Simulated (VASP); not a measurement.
Computed with PBE GGA, VASP's PBE PAW potentials (set 64) (plane waves; VASP).

Input for VASP

INCAR:
```
# general
SYSTEM   =  Mg2Sn
PREC     =  Accurate
ENCUT    =  400   # plane-wave cut-off (eV)
LREAL    =  .False.   # projection in real space or not
LASPH    =  .True.   # aspherical one-centre terms

# electronic loop
EDIFF    =  1E-6   # SCF stop (eV)
NELM     =  100   # most electronic steps
ALGO     =  Normal
LMAXMIX  =  4

# smearing
ISMEAR   =  0   # Gaussian
SIGMA    =  0.05

# functional
GGA      =  PE   # PBE

# ions
ISIF     =  2

# output
LWAVE    =  .False.
LCHARG   =  .False.
```

### POSCAR
```
Mg2Sn
1
    0.0000000000     3.3450450000     3.3893810000
    3.4453600000     0.0000000000     3.3893810000
    3.4453600000     3.3450450000     0.0000000000
Mg Sn
2 1
Direct
  0.2500000000   0.2500000000   0.2500000000
  0.7500000000   0.7500000000   0.7500000000
 -0.0058910000   0.0058910000   0.0058910000
```

KPOINTS:
```
kpoints
0
G
  5 5 5
0 0 0
```

POTCAR, in this order: Mg Sn_d (PBE.64 set). Program: vasp_std.

Unless said otherwise, spin-orbit coupling is left out, though it shifts the bands of the heavy elements here.

**Question.** What does the run give for the energy per atom (σ→0), band gap (on the k-mesh)?

**Answer.** 
| Quantity | Value |
|---|---|
| energy per atom (σ→0) | -2.452 eV/atom |
| band gap (on the k-mesh) | none (metal, semimetal or under 0.01 eV) |

OSZICAR:
```
...
DAV:   6    -0.741458803251E+01    0.24979E+00   -0.28349E-01   867   0.238E+00    0.183E+00
DAV:   7    -0.735326447024E+01    0.61324E-01   -0.21497E-01   857   0.317E+00    0.498E-01
DAV:   8    -0.735478075396E+01   -0.15163E-02   -0.16339E-02   837   0.173E+00    0.178E-01
DAV:   9    -0.735506428339E+01   -0.28353E-03   -0.13294E-03   912   0.427E-01    0.477E-02
DAV:  10    -0.735508828615E+01   -0.24003E-04   -0.14783E-04   767   0.105E-01    0.126E-02
DAV:  11    -0.735510696157E+01   -0.18675E-04   -0.54432E-05   837   0.713E-02    0.996E-03
DAV:  12    -0.735510670789E+01    0.25369E-06   -0.38519E-06   897   0.230E-02
   1 F= -.73551067E+01 E0= -.73547918E+01  d E =-.629826E-03
```

The compound is Mg2Sn in a distorted antifluorite structure: the cubic cell is strained to an orthorhombic one, and the Sn atom is displaced from its ideal site. Nothing was relaxed at this level. Undistorted Mg2Sn is a narrow-gap semiconductor in experiment, and PBE underestimates such gaps. The k-mesh is coarse (spacing up to 0.32 per Å, 2π included), so the numbers may not be converged in it.
